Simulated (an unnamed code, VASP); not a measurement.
# Cross-check of TiO2 between VASP and the unnamed code

Wanted: the spread between two codes on one cell, functional and k mesh. Of the first pair: The structure shown is the start of the unnamed-code relaxation below; VASP solves that cell, so the two are compared at the walk's first step.

Program: the unnamed code. Level of theory: plane waves, with VASP 6.6.1 beside it; PBE. Results are calculated unless marked as measured.

## Step 1: Starting point

The cell holds 3 atoms: 1 Ti and 2 O. Cell: a = 3.026 Å, b = 2.918 Å, c = 28.700 Å, α = 90.0°, β = 90.0°, γ = 121.2°. Vacuum lies along c.

## Step 2: unnamed code: relaxation, PBE

The unnamed code runs on its PAW soft_1 files.

The two programs are compared at the cell with which this relaxation starts, whose forces are those of its first step.

Contents of input.yaml:

```yaml
crystal:
  lattice:
    - [3.0257328797, 0.0, 0.0]
    - [-1.5128664398, 2.495582418, 0.0]
    - [0.0, 0.0, 28.7]
  atoms:
    - { symbol: Ti, position: [0.3342094061, 0.6684188122, 0.3484320557] }
    - { symbol: O, position: [0.6662286303, 0.3324572605, 0.3874546568] }
    - { symbol: O, position: [0.6662286303, 0.3324572605, 0.3094094546] }
  periodic: [true, true, false]
kpoints:
  mp_grid: { grid: [12, 12, 1] }
hamiltonian:
  xc: pbe
  pseudopotentials: { kind: paw, paw: { folder: soft_1 } }
scf:
  occupations: { method: gaussian, width: 0.02 }
output:
  forces: true
  stress: true
  eigenvalues: true
relax:
  adjacent_minimum: "off"
  f_tol: 0.001
  max_steps: 60
```

Command:

```bash
$ dft run input.yaml --threads 4 --pin off --max-ram 16384MiB --backend cpu --events-out ev --progress --plain --runs-dir out
```

Numbers of over 12 decimals in the logs are rounded to 6 here.

The log of the run:

```text
Warning: output.stress: scf.convergence.dr2_threshold = 1e-9 eV (the default of a walk held to its f_tol) is looser than the 3e-10 eV advised for a printed stress (1e-10 eV for each atom of the cell: 3). What an SCF threshold leaves in a stress goes as its square root, and in the free energy as the threshold itself, and one threshold admits the most on a small cell: [figures from the program's tests cut] Every solve  [...]
Engine: dft, aarch64-unknown-linux-gnu
Pseudopotentials: kind: paw
Pseudopotential: Ti, paw, valence charge 12, recommended cutoff 420 eV (normal), soft_1/Ti.paw
Pseudopotential: O, paw, valence charge 6, recommended cutoff 420 eV (normal), soft_1/O.paw
Functional definition: PBE
  parameter kappa = 0.804
  parameter beta = 0.066725
  exchange = pbe_x(kappa = kappa, mu = beta*pi^2/3)
  correlation = pbe_c(beta = beta)
Crystal: 3 atoms, lattice volume = 216.713 Å³
Basis set: ecut = 420 eV, 4195 PW (Γ), exchange–correlation on 48×40×384 points (8 copies of the dense FFT grid, shifted against one another)
Bands: 16, of which v1, the nominal top of the filled ones, is band 12 counted from 1 (11 counted from 0)
Symmetry: 4 space group operations
Space group: Amm2 (ITA 38), of the structure as read, at distance tolerance 6.0e-5 Å
k-points: 43 of 144 (time reversal used)
Non-local potential: Ti, projectors of the file, l = 0: 3, l = 1: 2, l = 2: 3, l = 3: 1
Non-local potential: O, projectors of the file, l = 0: 2, l = 1: 2, l = 2: 1
PAW form: soft (Blöchl's): semilocal exchange-correlation on the pseudo side does not see the compensation charge
PAW one-centre angular grid: Ti, 590 points (default); XC on 64 Gauss nodes
PAW one-centre angular grid: O, 110 points (default); XC on 64 Gauss nodes
Initial density: superposition of atomic densities (neutral atoms: chi_scale 0, normalization atom)
Initial wavefunctions: pseudopotential atomic-orbital guess
Functional: x = pbe(κ = 0.804, μ = 0.219515), c = pbe(β = 0.066725)
SCF iter   1: F=—  HF=-3641.271075 eV  |F-HF|=—  |Δ(HF+E_count)|=         —  Δρ=9.10e-2  dr2=2.07e1  ethr=3.10e-3  ⟨swp⟩=12.3  Hψ=5703  notcnv=0
preconditioner: auto → none  [insulator: Δε(μ)=4.586 eV  Ē_g=12.481 eV  σ=0.020 eV  W_gap=1.00  n_scr=16 (ndim 8)  ℏωp=10.1 eV  f_vac=0.797  D(μ)=0.00/eV (n_scr^D=0)  ε∞_Penn≈1.7]
SCF iter   2: F=—  HF=-3655.303996 eV  |F-HF|=—  |Δ(HF+E_count)|=    1.40e1  Δρ=2.98e-1  dr2=2.52e2  ethr=3.10e-3  ⟨swp⟩=6.6  Hψ=3168  notcnv=0  recentre
preconditioner: auto → LDOS  [insulator: Δε(μ)=0.020 eV  Ē_g=7.775 eV  σ=0.020 eV  W_gap=0.52  n_scr=16 (ndim 8)  ℏωp=10.1 eV  f_vac=0.809  D(μ)=3.84/eV (n_scr^D=16)  ε∞_Penn≈2.7  β→1.0]
SCF iter   3: F=—  HF=-3638.584068 eV  |F-HF|=—  |Δ(HF+E_count)|=    1.67e1  Δρ=5.74e-2  dr2=8.92e0  ethr=3.10e-3  ⟨swp⟩=5.6  Hψ=2761  notcnv=0  defer=10
SCF iter   4: F=—  HF=-3637.032495 eV  |F-HF|=—  |Δ(HF+E_count)|=    1.55e0  Δρ=1.77e-2  dr2=9.20e-1  ethr=3.10e-3  ⟨swp⟩=4.3  Hψ=2119  notcnv=0
SCF iter   5: F=—  HF=-3636.896150 eV  |F-HF|=—  |Δ(HF+E_count)|=   1.36e-1  Δρ=6.43e-3  dr2=1.10e-1  ethr=3.10e-3  ⟨swp⟩=2.8  Hψ=1240  notcnv=0
SCF iter   6: F=—  HF=-3636.882075 eV  |F-HF|=—  |Δ(HF+E_count)|=   1.41e-2  Δρ=1.29e-3  dr2=5.14e-3  ethr=4.60e-4  ⟨swp⟩=3.6  Hψ=1665  notcnv=0  defer=1
SCF iter   7: F=—  HF=-3636.881492 eV  |F-HF|=—  |Δ(HF+E_count)|=   5.82e-4  Δρ=1.65e-4  dr2=5.96e-5  ethr=2.14e-5  ⟨swp⟩=3.1  Hψ=1486  notcnv=0
SCF iter   8: F=—  HF=-3636.881603 eV  |F-HF|=—  |Δ(HF+E_count)|=   1.11e-4  Δρ=6.82e-5  dr2=1.01e-5  ethr=2.48e-7  ⟨swp⟩=3.6  Hψ=1518  notcnv=0
SCF iter   9: F=—  HF=-3636.881602 eV  |F-HF|=—  |Δ(HF+E_count)|=   9.35e-7  Δρ=2.96e-5  dr2=2.52e-6  ethr=4.19e-8  ⟨swp⟩=2.2  Hψ=1012  notcnv=0
iter 10 did not close the SCF: its close was put off until two iterations running show no level that it waits for move by more than its bar (scf_convergence_deferred on its scf_iter line)
SCF iter  10: F=-3636.881602 eV  HF=-3636.881602 eV  |F-HF|=1.67e-8  |Δ(HF+E_count)|=   2.08e-7  Δρ=4.38e-6  dr2=2.31e-8  ethr=4.17e-10  ⟨swp⟩=8.9  Hψ=5055  notcnv=0
iter 11 did not close the SCF: its close was put off until two iterations running show no level that it waits for move by more than its bar (scf_convergence_deferred on its scf_iter line)
SCF iter  11: F=-3636.881602 eV  HF=-3636.881602 eV  |F-HF|=2.90e-9  |Δ(HF+E_count)|=   6.84e-9  Δρ=1.36e-6  dr2=3.49e-9  ethr=9.64e-11  ⟨swp⟩=4.0  Hψ=3041  notcnv=0
SCF iter  12: F=-3636.881602 eV  HF=-3636.881602 eV  |F-HF|=6.37e-11  |Δ(HF+E_count)|=  9.28e-10  Δρ=3.53e-7  dr2=1.45e-10  ethr=1.45e-11  ⟨swp⟩=3.7  Hψ=3128  notcnv=0
SCF 1 converged in 12 iterations: F = -3636.881602 eV  dr2 = 1.45e-10
  greatest PAW one-centre occupation: 0.999 electrons in one spin orbital (limit 2), on the Ti atom at site 0 (counted from 0), in its partial waves of l = 0
relax step   1: F+E_penalty+E_count = -3636.88160197 eV  Δ(F+E_penalty+E_count) = +0.000e0 eV  max|allowed force component| = 3.949e-2 eV/Å  Δτ_max = 0.0000 Å  (12 SCF iters, dr2 threshold 1.00e-7 eV, accepted)
[...]
relax step   2: F+E_penalty+E_count = -3636.88167622 eV  Δ(F+E_penalty+E_count) = -7.426e-5 eV  max|allowed force component| = 2.852e-2 eV/Å  Δτ_max = 0.0015 Å  (5 SCF iters, dr2 threshold 9.75e-8 eV, accepted)
[...]
relax step   3: F+E_penalty+E_count = -3636.88169742 eV  Δ(F+E_penalty+E_count) = -2.119e-5 eV  max|allowed force component| = 2.002e-2 eV/Å  Δτ_max = 0.0006 Å  (4 SCF iters, dr2 threshold 5.08e-8 eV, accepted)
[...]
relax step   4: F+E_penalty+E_count = -3636.88171921 eV  Δ(F+E_penalty+E_count) = -2.179e-5 eV  max|allowed force component| = 1.097e-3 eV/Å  Δτ_max = 0.0014 Å  (4 SCF iters, dr2 threshold 1.97e-7 eV, accepted)
[...]
relax step   5: F+E_penalty+E_count = -3636.88171930 eV  Δ(F+E_penalty+E_count) = -8.634e-8 eV  max|allowed force component| = 1.143e-3 eV/Å  Δτ_max = 0.0000 Å  (5 SCF iters, accepted)
[...]
relax step   6: F+E_penalty+E_count = -3636.88171936 eV  Δ(F+E_penalty+E_count) = -5.748e-8 eV  max|allowed force component| = 8.662e-6 eV/Å  Δτ_max = 0.0000 Å  (4 SCF iters, accepted)
SCF converged after 4 iterations
Free energy (F): -3636.881719 eV
Harris-Foulkes:  -3636.881719 eV  (|F-HF|=1.23e-10)
Internal energy: -3636.881719 eV  (E = F + TS)
E sigma→0 (E₀):  -3636.881719 eV
Fermi energy:    -7.821888 eV
--- Per-component energies (eV) ---
  E_band       = -610.947430
  E_kinetic    = 612.137735
  E_local      = -43835.499668  (includes V_loc(G=0)·N_el)
  E_nonlocal   = 161.930583
  E_hartree    = 21516.661981
  E_xc         = -259.010157
  E_vxc        = -327.636087  (∫ρ·V_xc dr)
  E_paw        = -1364.081908  (= ΣΔE_a)
  E_vpaw       = -255.205372  (= ΣTr[D̂ρ^β])
  E_aug_tail   = 0.001409  (compensation charges beyond the density's cutoff)
  E_ewald      = 19530.978304
  E_smearing   = -0.000000  (= −TS)
  E_closure    = -0.000000  (closes the sum)
  Σ components = -3636.881719   (vs F -3636.881719, Δ=0.00e0)
--- Forces (eV/Å), atoms counted from 1 ---
  atom   1  Ti     0.00000000     0.00000557     0.00000000
  atom   2  O     -0.00000000    -0.00000742    -0.00000151
  atom   3  O     -0.00000000    -0.00000742     0.00000151
  max |Σ_I F_I| component: 9.26e-6 eV/Å
--- 2D stress c σ (N/m, compression-positive) ---
       -7.239643       0.000000       0.000000
        0.000000      -3.513767       0.000000
        0.000000       0.000000       0.000000
  P = ½ c Tr σ = -5.3767 N/m
--- Band table (eV; the first three rows and the last of 43) ---
  k-point 0: bands = [... 8 lower, -11.1996, -10.0837, -10.0169, -8.5261, -5.4292, -4.7087, -4.5017, -4.3412]
  k-point 1: bands = [... 8 lower, -11.3611, -10.2173, -10.1336, -8.4566, -5.6468, -4.5742, -4.5376, -4.4292]
  k-point 2: bands = [... 8 lower, -11.2542, -10.5339, -10.4257, -8.3630, -6.1502, -4.6291, -4.5248, -4.2358]
  k-point 42: bands = [... 8 lower, -11.4270, -10.7532, -10.2622, -8.5888, -7.2371, -5.3834, -4.1591, -4.1233]
--- Relaxed structure (6 steps of the walk, 6 accepted, 0 SCFs on fresh bases) ---
  F+E_penalty+E_count = -3636.88171936 eV   max|allowed force component| = 8.662e-6 eV/Å
  cell:  # Å, volume = 216.7127 Å³
    - [3.0257328797, -3.0310957043535536e-11, 0.0]
    - [-1.512866439825, 2.495582, 0.0]
    - [0.0, 0.0, 28.7]
  atoms:
    - { symbol: Ti, position: [0.334695, 0.669390, 0.3484320557] }
    - { symbol: O, position: [0.665986, 0.331972, 0.387412] }
    - { symbol: O, position: [0.665986, 0.331972, 0.309452] }
```

It took 43 s on 4 threads of Arm Neoverse N1, shared host; peak memory 0.55 GiB.

## Step 3: VASP: single point, PBE, start cell, pair 1

The same cell, functional, mesh and smearing now go to VASP, with its own data sets.

Lines of VASP's logs that name or quote its potential files are left out.

Contents of INCAR:

```
SYSTEM = TiO2
PREC = Accurate
ENCUT = 520
EDIFF = 1E-06
NELM = 120
ISMEAR = 0
SIGMA = 0.02
LREAL = .FALSE.
ALGO = Normal
GGA = PE
NBANDS = 18
LASPH = .TRUE.
LORBIT = 11
LWAVE = .FALSE.
LCHARG = .FALSE.
ISIF = 2
LDIPOL = .TRUE.
IDIPOL = 3
DIPOL = 0.5 0.5 0.348
LVHAR = .TRUE.
GGA_COMPAT = .FALSE.
EFERMI = MIDGAP
NELMDL = -8
```

Contents of POSCAR:

```
TiO2
1.0
    3.0257328797      0.0000000000      0.0000000000
   -1.5128664398      2.4955824180      0.0000000000
    0.0000000000      0.0000000000     28.7000000000
Ti O
1 2
Direct
    0.3342093589      0.6684187178      0.3484320557
    0.6662285312      0.3324570625      0.3874546689
    0.6662285312      0.3324570625      0.3094094424
```

Contents of KPOINTS:

```
Automatic mesh
0
Gamma
12 12 1
0 0 0
```

PAW data sets: Ti_sv and O (PBE family, release 64).

Command:

```bash
$ mpirun -np 1 vasp_std
```

The log of the run:

```text
[banner, memory and clock lines left out]
running    1 mpi-ranks, on    1 nodes
 distrk:  each k-point on    1 cores,    1 groups
 distr:  one band on    1 cores,    1 groups

 POSCAR found type information on POSCAR TiO
 POSCAR found :  2 types and       3 ions
 LDA part: xc-table for (Slater+PW92), standard interpolation
 POSCAR, INCAR and KPOINTS ok, starting setup
 FFT: planning ... GRIDC
 FFT: planning ... GRID_SOFT
 FFT: planning ... GRID
 WAVECAR not read
 entering main loop
       N       E                     dE             d eps       ncg     rms          rms(c)
DAV:   1     0.221160923569E+03    0.22116E+03   -0.11673E+04  1900   0.106E+03
DAV:   2     0.213786726625E+01   -0.21902E+03   -0.21264E+03  2160   0.289E+02
DAV:   3    -0.322558084981E+02   -0.34394E+02   -0.34252E+02  2356   0.118E+02
DAV:   4    -0.336019677584E+02   -0.13462E+01   -0.13438E+01  2240   0.224E+01
DAV:   5    -0.336796173685E+02   -0.77650E-01   -0.77631E-01  2362   0.404E+00
DAV:   6    -0.336810414358E+02   -0.14241E-02   -0.14240E-02  2090   0.549E-01
DAV:   7    -0.336810775492E+02   -0.36113E-04   -0.36113E-04  2430   0.817E-02
DAV:   8    -0.336810778581E+02   -0.30891E-06   -0.30885E-06  2046   0.841E-03    0.204E+01
DAV:   9    -0.277913000593E+02    0.58898E+01   -0.71237E+01  1928   0.786E+01    0.207E+01
DAV:  10    -0.266422417500E+02    0.11491E+01   -0.65156E+01  1834   0.602E+01    0.972E+00
DAV:  11    -0.252565500176E+02    0.13857E+01   -0.27855E+00  1750   0.189E+01    0.387E+00
DAV:  12    -0.250591670118E+02    0.19738E+00   -0.11048E+00  2210   0.891E+00    0.159E+00
DAV:  13    -0.250652922449E+02   -0.61252E-02   -0.10938E-01  1822   0.308E+00    0.515E-01
DAV:  14    -0.250709421663E+02   -0.56499E-02   -0.23036E-02  2318   0.115E+00    0.780E-01
[...]
DAV:  21    -0.250626646863E+02    0.16045E-04   -0.18812E-04  2034   0.130E-01    0.178E-02
DAV:  22    -0.250626784697E+02   -0.13783E-04   -0.47854E-05  2150   0.583E-02    0.997E-03
DAV:  23    -0.250626936911E+02   -0.15221E-04   -0.50454E-06  1826   0.157E-02    0.235E-03
DAV:  24    -0.250627040971E+02   -0.10406E-04   -0.77047E-07  1176   0.594E-03    0.289E-03
DAV:  25    -0.250627087025E+02   -0.46054E-05   -0.28294E-07  1048   0.507E-03    0.982E-04
DAV:  26    -0.250627142791E+02   -0.55766E-05   -0.47477E-07  1252   0.336E-03    0.543E-04
DAV:  27    -0.250627158974E+02   -0.16184E-05   -0.48768E-08  1024   0.124E-03    0.111E-04
DAV:  28    -0.250627163922E+02   -0.49479E-06   -0.24096E-08  1000   0.121E-03
   1 F= -.25062716E+02 E0= -.25062716E+02  d E =0.000000E+00
```

(Continued in part 2 of 2.)

[Lines on the potential files, build, host, timing and source positions are cut from VASP's logs without a mark.]

[Logs are printed without paths, hosts, clocks, repeated set-up lines and the standing remarks that a program may print on its own settings, such as how far it seeks lower states.]

[Hosts, paths, dates, database ids (printed as entryN), source tags and the programs' standing remarks are cut or masked in the printed files.]

[VASP runs that did not converge can be left out without a line of their own.]
